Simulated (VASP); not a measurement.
Cu$_{2}$Te in VASP 6.6.1, single-point calculation

INCAR

```
SIGMA = 0.01
ISMEAR = 0
LASPH = .TRUE.
EDIFF = 1E-7
NBANDS = 21
IBRION = -1
NSW = 0
GGA = PE
ENCUT = 250
PREC = Accurate
LREAL = .FALSE.
LWAVE = .FALSE.
NELM = 96
LCHARG = .FALSE.
ISIF = 2
```

KPOINTS

```
KPOINTS created by Atomic Simulation Environment
0
Gamma
8 8 8
0 0 0
```

POSCAR

```
Te Cu
 1.0000000000000000
    -0.0000000000000000    3.0595730700638626    3.0595730700638626
     3.0595730700638626    0.0000000000000000    3.0595730700638626
     3.0595730700638626    3.0595730700638626   -0.0000000000000000
 Te  Cu
   1   2
Cartesian
  0.0000000000000000 -0.0000000000000000  0.0000000000000000
  1.5297865350319313  1.5297865350319313  1.5297865350319313
  4.5893596050957948  4.5893596050957948  4.5893596050957948
```

The recommended PBE PAW datasets give the neutral cell 28 valence electrons.

Command

```
mpirun -np 1 vasp_std
```

**Question.** Predict the outcome of this run.

**Answer.** It converged. Results: gap between bands v and c on the k mesh 0.00 eV; least direct gap on the k mesh 0.00 eV; pressure -13.8 GPa. Band v is the last that the valence electrons fill when counted band by band, and c is the next.

OSZICAR

```
N       E                     dE             d eps       ncg     rms          rms(c)
DAV:   1     0.135175014373E+03    0.13518E+03   -0.76000E+03  1218   0.897E+02
DAV:   2    -0.559399968516E+01   -0.14077E+03   -0.13414E+03  1238   0.232E+02
DAV:   3    -0.110680638935E+02   -0.54741E+01   -0.53723E+01  1504   0.596E+01
DAV:   4    -0.112008659225E+02   -0.13280E+00   -0.13269E+00  1419   0.858E+00
DAV:   5    -0.112063987894E+02   -0.55329E-02   -0.55326E-02  1474   0.181E+00    0.117E+01
DAV:   6    -0.110316880284E+02    0.17471E+00   -0.16538E+01  1378   0.772E+01    0.702E+00
DAV:   7    -0.100995746196E+02    0.93211E+00   -0.37061E+00  1391   0.422E+01    0.249E+00
DAV:   8    -0.101080164874E+02   -0.84419E-02   -0.20125E-01  1860   0.627E+00    0.113E+00
DAV:   9    -0.100986544013E+02    0.93621E-02   -0.35437E-02  1459   0.366E+00    0.260E-01
DAV:  10    -0.100991270563E+02   -0.47266E-03   -0.17768E-03  1829   0.609E-01    0.180E-01
DAV:  11    -0.100988733939E+02    0.25366E-03   -0.18996E-03  1457   0.877E-01    0.465E-02
DAV:  12    -0.100988678160E+02    0.55779E-05   -0.98021E-05  1914   0.131E-01    0.340E-02
DAV:  13    -0.100988651234E+02    0.26926E-05   -0.96241E-06  1640   0.477E-02    0.481E-03
DAV:  14    -0.100988658052E+02   -0.68180E-06   -0.18504E-06  1874   0.136E-02    0.911E-03
DAV:  15    -0.100988657468E+02    0.58374E-07   -0.69022E-08   995   0.257E-03
   1 F= -.10098866E+02 E0= -.10098833E+02  d E =-.654553E-04
```

These settings aren't sound, so the numbers aren't properties of the crystal.

On sound settings PBE gives a gap of -0.04 eV on its mesh and a pressure of 2.1 GPa for the intended cell.

Run time: the VASP run behind this (3 atoms in its input) took 13 s of wall time on one MPI rank of Intel Xeon Platinum 8488C. The host was shared with other jobs.
